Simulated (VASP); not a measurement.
```yaml
crystal:
  lattice:
    - [2.84983, 0.00000, 0.00000]
    - [0.00000, 2.84983, 0.00000]
    - [0.00000, 0.00000, 2.84983]
  atoms:
    - { symbol: Al, position: [0.50000, 0.50000, 0.50000] }
    - { symbol: Co, position: [0.00000, 0.00000, 0.00000] }
```

Calculation: PBE GGA, VASP's PBE PAW potentials (set 64) (plane waves; VASP). Settings: 480 eV cut-off, 16×16×16 Γ-centred mesh, first-order Methfessel-Paxton smearing of 0.10 eV, potentials Al Co.

Each row applies one change to this cell, which was relaxed at other settings and keeps the small stress of the first row; at a fixed cut-off the stress holds a Pulay part, so it need not integrate to ΔE exactly. Stress is in GPa, positive when the cell is compressed.

| change | ΔE (meV/atom) | σxx | σyy | σzz | largest shear component, with its sign (GPa) | largest force (eV/Å) |
|---|---|---|---|---|---|---|
| none | 0.0 | 0.30 | 0.30 | 0.30 | 0.00 | 0.000 |
| isotropic strain of +0.5 % | 1.1 | -2.31 | -2.31 | -2.31 | 0.00 | 0.000 |
| isotropic strain of -0.5 % | 1.8 | 3.10 | 3.10 | 3.10 | 0.00 | 0.000 |
| isotropic strain of +1.0 % | 5.0 | -4.79 | -4.79 | -4.79 | 0.00 | 0.000 |
| isotropic strain of -1.0 % | 6.7 | 6.10 | 6.10 | 6.10 | 0.00 | 0.000 |
| isotropic strain of +1.5 % | 11.6 | -7.06 | -7.06 | -7.06 | 0.00 | 0.000 |
| isotropic strain of -1.5 % | 14.8 | 9.32 | 9.32 | 9.32 | 0.00 | 0.000 |
| isotropic strain of +2.0 % | 20.6 | -9.16 | -9.16 | -9.16 | 0.00 | 0.000 |
| isotropic strain of -2.0 % | 26.3 | 12.75 | 12.75 | 12.75 | 0.00 | 0.000 |
| isotropic strain of +2.5 % | 32.1 | -11.12 | -11.12 | -11.12 | 0.00 | 0.000 |
| isotropic strain of -2.5 % | 41.4 | 16.43 | 16.43 | 16.43 | 0.00 | 0.000 |
| isotropic strain of +3.0 % | 45.9 | -12.95 | -12.95 | -12.95 | 0.00 | 0.000 |
| isotropic strain of -3.0 % | 60.2 | 20.35 | 20.35 | 20.35 | 0.00 | 0.000 |

Failed runs are left out, and for metals the shear rows, which the mesh's noise covers.

The compound is CoAl in the CsCl type structure. The run is not spin-polarised, so no magnetic state was tried.
